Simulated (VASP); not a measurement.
A run of VASP 6.6.1:

File INCAR:

```
  PREC = Accurate
  ENCUT = 520
  EDIFF = 1E-6
  ISMEAR = 0
  SIGMA = 0.05
  LREAL = False
  LASPH = True
  NELM = 100
  ALGO = Normal
  ISIF = 2
  LWAVE = False
  LCHARG = False
  ISPIN = 2
  MAGMOM = 0.5 0 0
  LORBIT = 11
  NUPDOWN = 2
  LMAXMIX = 4
  GGA = PS
```

File KPOINTS:

```
Automatic mesh
0
Gamma
  5 5 3
```

POSCAR

```
NbTe2
1.0
    4.0628993100      0.0000000000      0.0000000000
   -2.0314496500      3.5185740100      0.0000000000
    0.0000000000      0.0000000000      6.5542998300
Nb Te
1 2
Direct
    0.0000000000      0.0000000000      0.0000000000
    0.3333333333      0.6666666667      0.2520000000
    0.6666666667      0.3333333333      0.7480000000
```

Potentials or basis: VASP PAW PBE potentials, release 64 (Nb_sv, Te).

Command:

```console
$ cat potpaw_PBE.64/Nb_sv/POTCAR potpaw_PBE.64/Te/POTCAR > POTCAR
$ mpirun -np 1 vasp_std > vasp.out
```

Hardware: 1 thread of Intel(R) Xeon(R) Platinum 8259CL CPU @ 2.50GHz (Skylake/Cascade Lake) (shared host).

Problem. How long does it take, and how much memory?

Solution. It took 43 s on 1 thread of Intel(R) Xeon(R) Platinum 8259CL CPU @ 2.50GHz (Skylake/Cascade Lake), with other jobs on the host, peak memory 0.24 GiB. Counts: scf iterations 14, k points 12.
